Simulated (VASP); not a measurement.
A cell of TiS2 (1T layered) near equilibrium:

```yaml
crystal:
  lattice:
    - [1.70361, -2.95074, 0.00000]
    - [1.70361, 2.95074, 0.00000]
    - [0.00000, 0.00000, 6.14557]
  atoms:
    - { symbol: Ti, position: [0.00000, 0.00000, 0.00000] }
    - { symbol: S, position: [0.33333, 0.66667, 0.23177] }
    - { symbol: S, position: [0.66667, 0.33333, 0.76823] }
```

These are PBE GGA, VASP's PBE PAW potentials (set 64) (plane waves; VASP 6.6.1) values and carry that method's errors.

Without a dispersion term in the relaxation, distances and binding between the weakly bound layers, chains or molecules are unreliable, and so is what depends on them.

```json
[
 {"run": "as it is", "ΔE (meV/atom)": "0.0", "σxx": "0.10", "σyy": "0.10", "σzz": "0.11", "largest shear component, with its sign (GPa)": "0.00"},
 {"run": "after one change", "ΔE (meV/atom)": "4.2", "σxx": "-2.42", "σyy": "-2.42", "σzz": "-2.37", "largest shear component, with its sign (GPa)": "0.00"}
]
```
Stress is in GPa, positive when the cell is compressed. Under strain the ions keep their fractional positions, unless an option says that they are relaxed.

Q: What was changed between the two runs?
A) isotropic strain of -3.0 %
B) uniaxial strain of +3.0 % along z with the ions relaxed
C) isotropic strain of +1.0 %

A: C, isotropic strain of +1.0 %

The compound is TiS2 in the 1T layered structure.
